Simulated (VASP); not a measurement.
HgTe (space group P3_121): computed properties

These are LDA (Ceperley-Alder, Perdew-Zunger), VASP's LDA PAW potentials (set 64) (plane waves; VASP) values and carry that method's errors.

```yaml
space_group: P3_121 (152)
cell: a = b = 4.4354 Å, c = 10.0950 Å, α = β = 90.00°, γ = 120.00°
volume_per_atom: 28.66 Å³/atom
band gap (over mesh and band path): 0.30 eV
smallest direct gap (over mesh and band path): 0.59 eV
band_edge_character_without_spin_orbit_coupling: indirect, A to M
band_gap_with_spin_orbit_coupling: 0.21 eV
density: 9.51 g/cm³
```

```xyz
6
Lattice="4.4354 0.0000 0.0000 -2.2177 3.8411 0.0000 0.0000 0.0000 10.0950" Properties=species:S:1:pos:R:3 pbc="T T T"
Hg     0.7867     1.3626     0.0000
Hg     2.8620     0.0000     3.3650
Hg    -1.4310     2.4786     6.7300
Te     0.9910     1.7164     5.0475
Te     2.4534     0.0000     8.4125
Te     3.2087     2.1247     1.6825
```

The path is coarsely sampled, so an indirect gap can come out somewhat too large. Unless said otherwise, spin-orbit coupling is left out, though it shifts the bands of the heavy elements here.

The structure comes from a computed database's HgTe entry (P3_121); how it stands against other phases isn't given here. It was relaxed first, which changed the volume by -12 %. Symmetry was kept, so distortions that lower it aren't found.
